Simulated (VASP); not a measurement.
These are PBEsol GGA, VASP's PBE PAW potentials (set 64) (plane waves; VASP 6.6.1) values and carry that method's errors.

The input files of a VASP run:

### INCAR
```
SYSTEM=K2S
PREC=Accurate; ENCUT=520; LREAL=F
LASPH=T
EDIFF=1E-6; NELM=100; ALGO=Normal
ISMEAR=0; SIGMA=0.05
GGA=PS
IBRION=2; NSW=60; ISIF=3
EDIFFG=-0.02
LWAVE=F; LCHARG=F
```

### KPOINTS
```
Automatic mesh
0
Gamma
5 5 5
0 0 0
```

POSCAR:
```
K2S
1.0
  0.0000000000   3.6851217583   3.6851217583
  3.6851217583   0.0000000000   3.6851217583
  3.6851217583   3.6851217583   0.0000000000
K S
2 1
Direct
  0.2500000000   0.2500000000   0.2500000000
  0.7500000000   0.7500000000   0.7500000000
  1.0000000000   0.0000000000   0.0000000000
```

POTCAR, in this order: K_sv S (PBE.64 set). Program: vasp_std.

Output of the run:

**OSZICAR**
```
       N       E                     dE             d eps       ncg     rms          rms(c)
DAV:   1     0.157252429619E+03    0.15725E+03   -0.11315E+04   320   0.130E+03
DAV:   2     0.912411349204E+00   -0.15634E+03   -0.15316E+03   360   0.342E+02
DAV:   3    -0.109313738990E+02   -0.11844E+02   -0.11821E+02   600   0.748E+01
DAV:   4    -0.111857281156E+02   -0.25435E+00   -0.25429E+00   440   0.105E+01
DAV:   5    -0.111993991101E+02   -0.13671E-01   -0.13671E-01   536   0.146E+00    0.520E+00
DAV:   6    -0.993578263295E+01    0.12636E+01   -0.39017E+00   352   0.874E+00    0.468E+00
DAV:   7    -0.985720780692E+01    0.78575E-01   -0.98111E-01   416   0.379E+00    0.356E+00
DAV:   8    -0.987231207859E+01   -0.15104E-01   -0.27691E-01   376   0.238E+00    0.862E-01
DAV:   9    -0.985923676249E+01    0.13075E-01   -0.86176E-02   368   0.994E-01    0.507E-01
DAV:  10    -0.986286972400E+01   -0.36330E-02   -0.66308E-03   352   0.407E-01    0.118E-01
DAV:  11    -0.986293707402E+01   -0.67350E-04   -0.12498E-03   480   0.126E-01    0.939E-02
DAV:  12    -0.986317895042E+01   -0.24188E-03   -0.60688E-04   352   0.100E-01    0.433E-02
DAV:  13    -0.986318046967E+01   -0.15192E-05   -0.18496E-05   424   0.183E-02    0.745E-03
DAV:  14    -0.986317954472E+01    0.92495E-06   -0.12899E-05   344   0.127E-02    0.901E-03
DAV:  15    -0.986317937980E+01    0.16492E-06   -0.11601E-06   296   0.554E-03
   1 F= -.98631794E+01 E0= -.98631794E+01  d E =-.986318E+01
       N       E                     dE             d eps       ncg     rms          rms(c)
DAV:   1    -0.986962760014E+01   -0.64481E-02   -0.15036E-01   400   0.378E+00    0.534E-01
DAV:   2    -0.986505800877E+01    0.45696E-02   -0.14740E-02   472   0.106E+00    0.215E-01
DAV:   3    -0.986370035305E+01    0.13577E-02   -0.41533E-03   584   0.522E-01    0.174E-01
DAV:   4    -0.986375513677E+01   -0.54784E-04   -0.19260E-04   512   0.729E-02    0.842E-02
DAV:   5    -0.986378866793E+01   -0.33531E-04   -0.23212E-04   584   0.781E-02    0.169E-02
DAV:   6    -0.986378842626E+01    0.24167E-06   -0.35753E-06   376   0.146E-02
   2 F= -.98637884E+01 E0= -.98637884E+01  d E =-.609046E-03
```

File OUTCAR:
```
------------------------ aborting loop because EDIFF is reached ----------------------------------------
  FORCE on cell =-STRESS in cart. coord.  units (eV):
  Direction    XX          YY          ZZ          XY          YZ          ZX
  --------------------------------------------------------------------------------------
  Total       -0.0493426     -0.0493426     -0.0493426     -0.0000000     -0.0000000     -0.0000000
  in kB       -0.7949077     -0.7949077     -0.7949077     -0.0000000     -0.0000000     -0.0000000
  external PRESSURE =      -0.7949077 kB  Pullay stress =       0.0000000 kB
  volume of cell :       99.45
      direct lattice vectors                 reciprocal lattice vectors
     0.000000000  3.677296568  3.677296568    -0.135969452  0.135969452  0.135969452
     3.677296568 -0.000000000  3.677296568     0.135969452 -0.135969452  0.135969452
     3.677296568  3.677296568  0.000000000     0.135969452  0.135969452 -0.135969452
  FREE ENERGIE OF THE ION-ELECTRON SYSTEM (eV)
  ---------------------------------------------------
  free  energy   TOTEN  =        -9.8637884263 eV

  energy  without entropy=       -9.8637884263  energy(sigma->0) =       -9.86378843

 reached required accuracy - stopping structural energy minimisation
```
(Selected blocks of OUTCAR.)

### CONTCAR
```
K2S
   1.00000000000000
     0.0000000000000000    3.6772965683861245    3.6772965683861245
     3.6772965683861245   -0.0000000000000000    3.6772965683861245
     3.6772965683861245    3.6772965683861245    0.0000000000000000
  K               S
     2     1
Direct
     0.2500000000000000    0.2500000000000000    0.2500000000000000
     0.7500000000000000    0.7500000000000000    0.7500000000000000
     1.0000000000000000    0.0000000000000000    1.0000000000000000
```

The compound is K2S in the antifluorite structure. This run relaxes it. Symmetry was kept, so distortions that lower it aren't found. The start is the result of an earlier pass.
